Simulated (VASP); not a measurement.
Here is a VASP 6.6.1 calculation.

The input INCAR:

```
PREC = Accurate
ENCUT = 600
EDIFF = 1E-6
ISMEAR = 0
SIGMA = 0.1
LREAL = F
LASPH = T
NELM = 80
ALGO = Normal
ISIF = 3
LWAVE = F
LCHARG = F
IBRION = 2
NSW = 100
EDIFFG = -0.005
```

KPOINTS

```
regular mesh
0
Gamma
  16 16 16
```

Contents of POSCAR:

```
RhN
1.0
    0.0000000000      2.2569597237      2.2569597237
    2.2569597237      0.0000000000      2.2569597237
    2.2569597237      2.2569597237      0.0000000000
Rh N
1 1
Direct
    0.0000000000      0.0000000000      0.0000000000
    0.7500000000      0.7500000000      0.7500000000
```

Potentials or basis: VASP PAW LDA potentials, release 64 (Rh_pv, N).

Command:

```sh
$ cat potpaw_LDA.64/Rh_pv/POTCAR potpaw_LDA.64/N/POTCAR > POTCAR
$ mpirun -np 1 vasp_std > vasp.out
```

(1) Estimate the relaxed volume.

(2) Predict the relaxed cell.

(3) Estimate the space group after relaxing (to 0.05 Å).

## Answers

(1) 11.50 Å³/atom.

(2) a = 3.192 Å, b = 3.192 Å, c = 3.192 Å, α = 60.00°, β = 60.00°, γ = 60.00°.

(3) F-43m (No. 216).

The LDA cell relaxation behind this (2 atoms in its input) took 56 s (wall time) on one MPI rank of AMD EPYC 9R45 (Zen 5). The host was shared, so the time is rough.
